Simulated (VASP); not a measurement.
A convergence study with VASP on CoSi₂ (fluorite): a few settings are varied, all else stays as given below, so the limit is that of these other settings.

```xyz
3
Lattice="0.0000 2.6800 2.6800 2.6800 0.0000 2.6800 2.6800 2.6800 0.0000" Properties=species:S:1:pos:R:3 pbc="T T T"
Co     0.0000     0.0000     0.0000
Si     1.3400     1.3400     1.3400
Si     4.0200     4.0200     4.0200
```

These are PBEsol GGA, VASP's PBE PAW potentials (set 64) (plane waves; VASP) values and carry that method's errors. The last row used: 550 eV cut-off, 17×17×17 Γ-centred mesh, second-order Methfessel-Paxton smearing of 0.40 eV, potentials Co Si.

| setting | E (eV/atom) | pressure (GPa) | irreducible k-points |
|---|---|---|---|
| ISMEAR = -1, SIGMA = 0.01, 5×5×5 mesh | -6.9798 | -4.46 | 10 |
| ISMEAR = -1, SIGMA = 0.1, 5×5×5 mesh | -6.9808 | -4.43 | 10 |
| ISMEAR = 0, SIGMA = 0.01, 5×5×5 mesh | -6.9797 | -4.46 | 10 |
| ISMEAR = 0, SIGMA = 0.1, 5×5×5 mesh | ? | -4.46 | 10 |
| ISMEAR = 1, SIGMA = 0.01, 5×5×5 mesh | -6.9796 | -4.46 | 10 |
| ISMEAR = 1, SIGMA = 0.2, 5×5×5 mesh | -6.9796 | -4.53 | 10 |
| ISMEAR = 2, SIGMA = 0.05, 5×5×5 mesh | -6.9797 | ? | 10 |
| ISMEAR = 2, SIGMA = 0.2, 5×5×5 mesh | -6.9794 | -4.54 | 10 |
| ISMEAR = -1, SIGMA = 0.01, 11×11×11 mesh | -6.9894 | -4.96 | 56 |
| ISMEAR = -1, SIGMA = 0.2, 11×11×11 mesh | -6.9883 | -4.48 | 56 |
| ISMEAR = 0, SIGMA = 0.01, 11×11×11 mesh | -6.9894 | -4.97 | 56 |
| ISMEAR = 0, SIGMA = 0.2, 11×11×11 mesh | -6.9892 | -4.87 | 56 |
| ISMEAR = 1, SIGMA = 0.01, 11×11×11 mesh | -6.9894 | -4.97 | 56 |
| ISMEAR = 1, SIGMA = 0.4, 11×11×11 mesh | -6.9895 | -4.97 | 56 |
| ISMEAR = 2, SIGMA = 0.05, 11×11×11 mesh | -6.9894 | -4.96 | 56 |
| ISMEAR = 2, SIGMA = 0.4, 11×11×11 mesh | -6.9896 | -4.94 | 56 |
| ISMEAR = -1, SIGMA = 0.05, 17×17×17 mesh | -6.9884 | -4.87 | 165 |
| ISMEAR = -1, SIGMA = 0.2, 17×17×17 mesh | -6.9880 | -4.47 | 165 |
| ISMEAR = 0, SIGMA = 0.05, 17×17×17 mesh | -6.9883 | -4.89 | 165 |
| ISMEAR = 0, SIGMA = 0.2, 17×17×17 mesh | -6.9885 | -4.84 | 165 |
| ISMEAR = 1, SIGMA = 0.05, 17×17×17 mesh | -6.9883 | -4.89 | 165 |
| ISMEAR = 1, SIGMA = 0.4, 17×17×17 mesh | -6.9888 | -4.94 | 165 |
| ISMEAR = 2, SIGMA = 0.1, 17×17×17 mesh | -6.9883 | -4.89 | 165 |
| ISMEAR = 2, SIGMA = 0.4, 17×17×17 mesh | -6.9887 | -4.90 | 165 |

### Question
Some entries are withheld; supply them.

### Answer

- ISMEAR = 2, SIGMA = 0.05, 5×5×5 mesh, pressure (GPa): -4.45
- ISMEAR = 0, SIGMA = 0.1, 5×5×5 mesh, E (eV/atom): -6.9799

Left out are rungs that failed or repeat a setting and relaxations that didn't move; long series are thinned to 24 rows.

The compound is CoSi2 in the fluorite structure. The cell was not relaxed at this level. The run is not spin-polarised, so no magnetic state was tried. The electron count is odd and the run is not spin-polarised, which forces a metal.
